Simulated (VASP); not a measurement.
Calculation: r2SCAN meta-GGA, VASP's PBE PAW potentials (set 64) (plane waves; VASP).

VASP ran on this input.

INCAR:
```
SYSTEM = HfO2(110) slab
PREC = Normal
ENCUT = 450
EDIFF = 1E-5
NELM = 100
ALGO = Normal
LREAL = Auto
LASPH = .TRUE.
ISMEAR = 0
SIGMA = 0.05
METAGGA = R2SCAN
LMIXTAU = .TRUE.
LMAXMIX = 6
LWAVE = .TRUE.
LCHARG = .FALSE.
NELMIN = 4
LDIPOL = .TRUE.
IDIPOL = 3
DIPOL = 0.5 0.5 0.5
IBRION = 2
ISIF = 2
NSW = 120
EDIFFG = -0.03
```

**POSCAR**
```
HfO2(110) slab
1
    3.5596648411     0.0000000000     0.0000000000
    0.0000000000     5.0341269242    -0.0000000000
   -0.0000000000    -0.0000000000    25.5435435186
Hf O
6 12
Direct
  0.0000000000   0.0000000000   0.3258040000
  0.5000000000   0.5000000000   0.3954820000
  0.0000000000   0.0000000000   0.4651610000
  0.5000000000   0.5000000000   0.5348390000
  0.0000000000   0.0000000000   0.6045180000
  0.5000000000   0.5000000000   0.6741960000
  0.5000000000   0.2500000000   0.3258040000
  0.0000000000   0.2500000000   0.3954820000
  0.0000000000   0.7500000000   0.3954820000
  0.5000000000   0.7500000000   0.3258040000
  0.5000000000   0.2500000000   0.4651610000
  0.0000000000   0.2500000000   0.5348390000
  0.0000000000   0.7500000000   0.5348390000
  0.5000000000   0.7500000000   0.4651610000
  0.5000000000   0.2500000000   0.6045180000
  0.0000000000   0.2500000000   0.6741960000
  0.0000000000   0.7500000000   0.6741960000
  0.5000000000   0.7500000000   0.6045180000
```

**KPOINTS**
```
Automatic mesh
0
Gamma
6 4 1
0 0 0
```

POTCAR, in this order: Hf_pv O (PBE.64 set). Program: vasp_std.

The resulting files:

OUTCAR:
```
 ion  position               nearest neighbor table
   1  0.000  0.000  0.326-   8 2.18   9 2.18   7 2.18  10 2.18   7 2.18  10 2.18   2 3.56   2 3.56
                             2 3.56   2 3.56   3 3.56
   2  0.500  0.500  0.395-   7 2.18  10 2.18   9 2.18   8 2.18   8 2.18   9 2.18  11 2.18  14 2.18
                             1 3.56   1 3.56   1 3.56   1 3.56   4 3.56   3 3.56   3 3.56   3 3.56
   3  0.000  0.000  0.465-  12 2.18  13 2.18  11 2.18  14 2.18  11 2.18  14 2.18   8 2.18   9 2.18
                             4 3.56   4 3.56   4 3.56   4 3.56   5 3.56   1 3.56   2 3.56   2 3.56
   4  0.500  0.500  0.535-  11 2.18  14 2.18  13 2.18  12 2.18  12 2.18  13 2.18  15 2.18  18 2.18
                             3 3.56   3 3.56   3 3.56   3 3.56   2 3.56   6 3.56   5 3.56   5 3.56
   5  0.000  0.000  0.605-  16 2.18  17 2.18  15 2.18  18 2.18  15 2.18  18 2.18  12 2.18  13 2.18
                             6 3.56   6 3.56   6 3.56   6 3.56   3 3.56   4 3.56   4 3.56   4 3.56
   6  0.500  0.500  0.674-  15 2.18  18 2.18  17 2.18  16 2.18  16 2.18  17 2.18   5 3.56   5 3.56
                             5 3.56   5 3.56   4 3.56
   7  0.500  0.250  0.326-   2 2.18   1 2.18   1 2.18
   8  0.000  0.250  0.395-   1 2.18   2 2.18   2 2.18   3 2.18
   9  0.000  0.750  0.395-   1 2.18   2 2.18   2 2.18   3 2.18
  10  0.500  0.750  0.326-   2 2.18   1 2.18   1 2.18
  11  0.500  0.250  0.465-   4 2.18   3 2.18   3 2.18   2 2.18
  12  0.000  0.250  0.535-   3 2.18   4 2.18   4 2.18   5 2.18
  13  0.000  0.750  0.535-   3 2.18   4 2.18   4 2.18   5 2.18
  14  0.500  0.750  0.465-   4 2.18   3 2.18   3 2.18   2 2.18
  15  0.500  0.250  0.605-   6 2.18   5 2.18   5 2.18   4 2.18
  16  0.000  0.250  0.674-   5 2.18   6 2.18   6 2.18
  17  0.000  0.750  0.674-   5 2.18   6 2.18   6 2.18
  18  0.500  0.750  0.605-   6 2.18   5 2.18   5 2.18   4 2.18
...
```

**OSZICAR**
```
...
DAV:  14    -0.407834552504E+03    0.84297E-04   -0.25275E-06  1412   0.861E-03    0.131E-03
DAV:  15    -0.407834602433E+03   -0.49929E-04   -0.20960E-06  1221   0.789E-03    0.769E-04
DAV:  16    -0.407834553315E+03    0.49118E-04   -0.23827E-06  1284   0.913E-03    0.898E-04
DAV:  17    -0.407834655753E+03   -0.10244E-03   -0.22992E-06  1214   0.898E-03    0.691E-04
DAV:  18    -0.407834618102E+03    0.37651E-04   -0.52279E-07  1184   0.374E-03    0.429E-04
DAV:  19    -0.407834638310E+03   -0.20208E-04   -0.18989E-07  1183   0.222E-03    0.324E-04
DAV:  20    -0.407834633809E+03    0.45011E-05   -0.24081E-07  1170   0.296E-03
   8 F= -.40783463E+03 E0= -.40783463E+03  d E =-.980446E-02
       N       E                     dE             d eps       ncg     rms          rms(c)
DAV:   1    -0.407834584918E+03    0.53392E-04   -0.87754E-03  1896   0.392E-01    0.107E-01
DAV:   2    -0.407834426618E+03    0.15830E-03   -0.35191E-04  1896   0.759E-02    0.473E-02
DAV:   3    -0.407834616302E+03   -0.18968E-03   -0.22123E-05  1350   0.300E-02    0.229E-02
DAV:   4    -0.407834534515E+03    0.81787E-04   -0.16394E-05  1294   0.244E-02    0.551E-03
DAV:   5    -0.407834700463E+03   -0.16595E-03   -0.11459E-05  1250   0.211E-02    0.417E-03
DAV:   6    -0.407834526206E+03    0.17426E-03   -0.80428E-06  1160   0.173E-02    0.217E-03
DAV:   7    -0.407834610673E+03   -0.84467E-04   -0.30277E-06  1128   0.104E-02    0.135E-03
DAV:   8    -0.407834536470E+03    0.74203E-04   -0.17098E-06  1128   0.811E-03    0.873E-04
DAV:   9    -0.407834608512E+03   -0.72042E-04   -0.12681E-06  1128   0.685E-03    0.412E-04
DAV:  10    -0.407834571125E+03    0.37387E-04   -0.70703E-07  1128   0.534E-03    0.489E-04
DAV:  11    -0.407834578640E+03   -0.75151E-05   -0.10659E-07  1188   0.202E-03
   9 F= -.40783458E+03 E0= -.40783458E+03  d E =-.974929E-02
       N       E                     dE             d eps       ncg     rms          rms(c)
DAV:   1    -0.407834574626E+03   -0.35006E-05   -0.13334E+00  1896   0.469E+00    0.115E+00
DAV:   2    -0.407832800175E+03    0.17745E-02   -0.32342E-02  1938   0.788E-01    0.711E-01
DAV:   3    -0.407833879346E+03   -0.10792E-02   -0.80109E-03  1910   0.465E-01    0.204E-01
DAV:   4    -0.407834053957E+03   -0.17461E-03   -0.34938E-03  1984   0.283E-01    0.103E-01
DAV:   5    -0.407833610705E+03    0.44325E-03   -0.25457E-03  1924   0.262E-01    0.713E-02
DAV:   6    -0.407834484978E+03   -0.87427E-03   -0.20677E-03  1896   0.248E-01    0.711E-02
DAV:   7    -0.407834555025E+03   -0.70047E-04   -0.41292E-04  2086   0.119E-01    0.457E-02
DAV:   8    -0.407835005924E+03   -0.45090E-03   -0.58318E-05  1651   0.392E-02    0.227E-02
DAV:   9    -0.407835203978E+03   -0.19805E-03   -0.65530E-05  1679   0.501E-02    0.135E-02
DAV:  10    -0.407835044006E+03    0.15997E-03   -0.72863E-05  1653   0.410E-02    0.728E-03
DAV:  11    -0.407835390583E+03   -0.34658E-03   -0.14947E-05  1415   0.245E-02    0.619E-03
DAV:  12    -0.407835424441E+03   -0.33857E-04   -0.18661E-06  1171   0.884E-03    0.400E-03
DAV:  13    -0.407835295005E+03    0.12944E-03   -0.31517E-06  1164   0.109E-02    0.137E-03
DAV:  14    -0.407835245769E+03    0.49236E-04   -0.61971E-06  1204   0.156E-02    0.158E-03
DAV:  15    -0.407835315193E+03   -0.69424E-04   -0.36410E-06  1199   0.120E-02    0.158E-03
DAV:  16    -0.407835348304E+03   -0.33111E-04   -0.12398E-06  1156   0.675E-03    0.123E-03
DAV:  17    -0.407835365957E+03   -0.17653E-04   -0.65566E-07  1156   0.516E-03    0.963E-04
DAV:  18    -0.407835330925E+03    0.35032E-04   -0.17143E-06  1170   0.814E-03    0.515E-04
DAV:  19    -0.407835272300E+03    0.58624E-04   -0.23296E-06  1163   0.962E-03    0.391E-04
DAV:  20    -0.407835276284E+03   -0.39833E-05   -0.45381E-07  1372   0.404E-03
  10 F= -.40783528E+03 E0= -.40783528E+03  d E =-.697643E-03
       N       E                     dE             d eps       ncg     rms          rms(c)
DAV:   1    -0.407835861821E+03   -0.58952E-03   -0.20955E-01  1896   0.186E+00    0.457E-01
DAV:   2    -0.407836455516E+03   -0.59370E-03   -0.47142E-03  2124   0.300E-01    0.282E-01
DAV:   3    -0.407835723679E+03    0.73184E-03   -0.11602E-03  1945   0.194E-01    0.824E-02
DAV:   4    -0.407836406670E+03   -0.68299E-03   -0.80514E-04  1917   0.150E-01    0.385E-02
DAV:   5    -0.407836150122E+03    0.25655E-03   -0.52167E-04  1909   0.128E-01    0.288E-02
DAV:   6    -0.407836310743E+03   -0.16062E-03   -0.38959E-04  1832   0.116E-01    0.277E-02
DAV:   7    -0.407835954821E+03    0.35592E-03   -0.11670E-04  1688   0.692E-02    0.149E-02
DAV:   8    -0.407836188382E+03   -0.23356E-03   -0.18100E-05  1401   0.247E-02    0.716E-03
DAV:   9    -0.407836000536E+03    0.18785E-03   -0.15648E-05  1320   0.225E-02    0.386E-03
DAV:  10    -0.407835978774E+03    0.21762E-04   -0.14007E-05  1296   0.192E-02    0.242E-03
DAV:  11    -0.407835915730E+03    0.63044E-04   -0.29158E-06  1142   0.106E-02    0.184E-03
DAV:  12    -0.407835896981E+03    0.18750E-04   -0.71492E-07  1165   0.532E-03    0.142E-03
DAV:  13    -0.407835894941E+03    0.20395E-05   -0.42791E-07  1186   0.409E-03
  11 F= -.40783589E+03 E0= -.40783589E+03  d E =-.131630E-02
       N       E                     dE             d eps       ncg     rms          rms(c)
DAV:   1    -0.407835865548E+03    0.31433E-04   -0.23766E-01  1896   0.205E+00    0.373E-01
DAV:   2    -0.407834272634E+03    0.15929E-02   -0.89318E-03  1920   0.426E-01    0.213E-01
DAV:   3    -0.407836268452E+03   -0.19958E-02   -0.12708E-03  1896   0.190E-01    0.104E-01
DAV:   4    -0.407835866374E+03    0.40208E-03   -0.42957E-04  1910   0.120E-01    0.522E-02
DAV:   5    -0.407836554490E+03   -0.68812E-03   -0.50876E-04  1910   0.124E-01    0.249E-02
DAV:   6    -0.407835878172E+03    0.67632E-03   -0.29975E-04  1742   0.996E-02    0.160E-02
DAV:   7    -0.407836715200E+03   -0.83703E-03   -0.77644E-05  1764   0.556E-02    0.106E-02
DAV:   8    -0.407836391475E+03    0.32373E-03   -0.32856E-05  1439   0.363E-02    0.219E-03
DAV:   9    -0.407836382743E+03    0.87320E-05   -0.15112E-05  1320   0.222E-02
  12 F= -.40783638E+03 E0= -.40783638E+03  d E =-.487801E-03
       N       E                     dE             d eps       ncg     rms          rms(c)
DAV:   1    -0.407836456863E+03   -0.65388E-04   -0.31371E-06  1172   0.105E-02    0.152E-03
DAV:   2    -0.407836342614E+03    0.11425E-03   -0.22601E-06  1142   0.926E-03    0.899E-04
DAV:   3    -0.407836452815E+03   -0.11020E-03   -0.23339E-06  1128   0.953E-03    0.353E-04
DAV:   4    -0.407836309258E+03    0.14356E-03   -0.23829E-06  1128   0.996E-03    0.319E-04
DAV:   5    -0.407836430489E+03   -0.12123E-03   -0.17488E-06  1142   0.789E-03    0.251E-04
DAV:   6    -0.407836376949E+03    0.53539E-04   -0.10662E-06  1135   0.608E-03    0.177E-04
DAV:   7    -0.407836382983E+03   -0.60336E-05   -0.63354E-07  1128   0.487E-03
  13 F= -.40783638E+03 E0= -.40783638E+03  d E =-.488042E-03
       N       E                     dE             d eps       ncg     rms          rms(c)
DAV:   1    -0.407836474542E+03   -0.97592E-04   -0.12862E-01  1896   0.150E+00    0.181E-01
DAV:   2    -0.407834659035E+03    0.18155E-02   -0.52607E-03  1904   0.316E-01    0.899E-02
DAV:   3    -0.407836243239E+03   -0.15842E-02   -0.99068E-04  1896   0.158E-01    0.555E-02
DAV:   4    -0.407836714369E+03   -0.47113E-03   -0.53419E-04  1800   0.131E-01    0.263E-02
DAV:   5    -0.407836858761E+03   -0.14439E-03   -0.31523E-04  1776   0.891E-02    0.879E-03
DAV:   6    -0.407836581839E+03    0.27692E-03   -0.14946E-04  1648   0.702E-02    0.605E-03
DAV:   7    -0.407837040212E+03   -0.45837E-03   -0.51536E-05  1600   0.433E-02    0.535E-03
DAV:   8    -0.407836825235E+03    0.21498E-03   -0.17507E-05  1352   0.249E-02    0.239E-03
DAV:   9    -0.407836712501E+03    0.11273E-03   -0.20697E-05  1368   0.265E-02    0.163E-03
DAV:  10    -0.407836708139E+03    0.43618E-05   -0.61043E-06  1168   0.146E-02
  14 F= -.40783671E+03 E0= -.40783671E+03  d E =-.325156E-03
```

**OUTCAR**
```
------------------------ aborting loop because EDIFF is reached ----------------------------------------
  FORCE on cell =-STRESS in cart. coord.  units (eV):
  Direction    XX          YY          ZZ          XY          YZ          ZX
  --------------------------------------------------------------------------------------
  Total      -15.5018381      5.5855831     -1.0830810      0.0000000      0.0000000      0.0000000
  in kB      -54.2599469     19.5508067     -3.7910290      0.0000000      0.0000000      0.0000000
  external PRESSURE =     -12.8333897 kB  Pullay stress =       0.0000000 kB
  volume of cell :      457.74
      direct lattice vectors                 reciprocal lattice vectors
     3.559664841  0.000000000  0.000000000     0.280925324  0.000000000  0.000000000
     0.000000000  5.034126924  0.000000000     0.000000000  0.198644177  0.000000000
     0.000000000  0.000000000 25.543543519     0.000000000  0.000000000  0.039148836
 POSITION                                       TOTAL-FORCE (eV/Angst)
 -----------------------------------------------------------------------------------
      3.55966      5.03413      8.55385         0.000000      0.000000     -0.011710
      1.77983      2.51706      9.88537         0.000000      0.000000     -0.004179
      3.55966      5.03413     12.00935         0.000000      0.000000      0.010373
      1.77983      2.51706     13.53419         0.000000      0.000000     -0.010373
      3.55966      5.03413     15.65817         0.000000      0.000000      0.004179
      1.77983      2.51706     16.98969         0.000000      0.000000      0.011710
      1.77983      1.20820      8.28035         0.000000     -0.010039     -0.016550
      3.55966      1.27418     10.10010         0.000000      0.000759     -0.021916
      3.55966      3.75995     10.10010         0.000000     -0.000759     -0.021916
      1.77983      3.82592      8.28035         0.000000      0.010039     -0.016550
      1.77983      1.24952     11.87258         0.000000      0.009223     -0.019776
      0.00000      1.26755     13.67096         0.000000     -0.009223      0.019776
      3.55966      3.76658     13.67096         0.000000      0.009223      0.019776
      1.77983      3.78461     11.87258         0.000000     -0.009223     -0.019776
      1.77983      1.24288     15.44344         0.000000     -0.000759      0.021916
      3.55966      1.30886     17.26319         0.000000      0.010039      0.016550
      3.55966      3.72527     17.26319         0.000000     -0.010039      0.016550
      1.77983      3.79124     15.44344         0.000000      0.000759      0.021916
 -----------------------------------------------------------------------------------
    total drift:                                0.000000      0.000000     -0.000000
  FREE ENERGIE OF THE ION-ELECTRON SYSTEM (eV)
  ---------------------------------------------------
  free  energy   TOTEN  =      -407.8367081393 eV

  energy  without entropy=     -407.8367081393  energy(sigma->0) =     -407.83670814

 reached required accuracy - stopping structural energy minimisation
```
(Selected blocks of OUTCAR.)

CONTCAR:
```
HfO2(110) slab
   1.00000000000000
     3.5596648411000000    0.0000000000000000    0.0000000000000000
     0.0000000000000000    5.0341269241999997    0.0000000000000000
     0.0000000000000000    0.0000000000000000   25.5435435185999999
  Hf              O
     6    12
Direct
     1.0000000000000000    1.0000000000000000    0.3348733548867571
     0.5000000000000000    0.5000000000000000    0.3870008695113309
     1.0000000000000000    1.0000000000000000    0.4701520373392385
     0.5000000000000000    0.5000000000000000    0.5298479626607615
     1.0000000000000000    1.0000000000000000    0.6129991304886692
     0.5000000000000000    0.5000000000000000    0.6651266451132430
     0.5000000000000000    0.2400023086289243    0.3241660084130347
     1.0000000000000000    0.2531082823542492    0.3954072062310772
     1.0000000000000000    0.7468917176457508    0.3954072062310772
     0.5000000000000000    0.7599976913710758    0.3241660084130347
     0.5000000000000000    0.2482095335472602    0.4647978404485446
     0.0000000000000000    0.2517904664527399    0.5352021595514556
     1.0000000000000000    0.7482095335472601    0.5352021595514556
     0.5000000000000000    0.7517904664527399    0.4647978404485446
     0.5000000000000000    0.2468917176457508    0.6045927937689227
     1.0000000000000000    0.2599976913710757    0.6758339915869652
     1.0000000000000000    0.7400023086289242    0.6758339915869652
     0.5000000000000000    0.7531082823542492    0.6045927937689227
```

File OUTCAR:
```
 val. band max:       -1.1835468638   @ k =   0.0000   0.0000   0.0000

 cond. band min:       2.5416574732   @ k =   0.1667   0.0000   0.0000


 Fermi energy:        -0.8916726212

 k-point     1 :       0.0000    0.0000    0.0000
  band No.  band energies     occupation
      1     -32.7651      2.00000
      2     -32.7641      2.00000
      3     -32.7504      2.00000
      4     -32.7351      2.00000
      5     -32.5164      2.00000
      6     -32.3795      2.00000
      7     -32.3543      2.00000
      8     -32.2966      2.00000
      9     -32.2943      2.00000
     10     -32.2754      2.00000
     11     -32.2151      2.00000
     12     -32.2053      2.00000
     13     -32.1909      2.00000
     14     -32.1803      2.00000
     15     -32.1237      2.00000
     16     -32.1230      2.00000
     17     -32.1179      2.00000
     18     -32.0808      2.00000
     19     -21.3100      2.00000
     20     -20.9463      2.00000
     21     -20.1650      2.00000
     22     -19.7018      2.00000
     23     -19.5901      2.00000
     24     -19.5627      2.00000
     25     -19.4102      2.00000
     26     -19.3977      2.00000
     27     -18.9315      2.00000
     28     -18.6349      2.00000
     29     -18.3037      2.00000
     30     -18.2864      2.00000
     31      -8.0956      2.00000
     32      -7.6728      2.00000
     33      -7.0986      2.00000
     34      -7.0355      2.00000
     35      -6.9083      2.00000
     36      -6.7958      2.00000
     37      -6.7121      2.00000
     38      -6.1699      2.00000
     39      -6.1613      2.00000
     40      -6.0044      2.00000
     41      -5.8039      2.00000
     42      -5.7064      2.00000
     43      -5.5521      2.00000
     44      -5.2908      2.00000
     45      -5.2221      2.00000
     46      -4.9329      2.00000
     47      -4.5330      2.00000
     48      -4.4291      2.00000
     49      -4.4157      2.00000
     50      -4.1478      2.00000
     51      -3.9196      2.00000
...
```

At this cut-off the stress carries a Pulay error, which pulls relaxed volumes low. Unless said otherwise, spin-orbit coupling is left out, though it shifts the bands of the heavy elements here.

The cell is a thin slab with vacuum, built from HfO2 (fluorite, the high-temperature cubic form, which is unstable at 0 K; the monoclinic form is the stable one): (110) face.
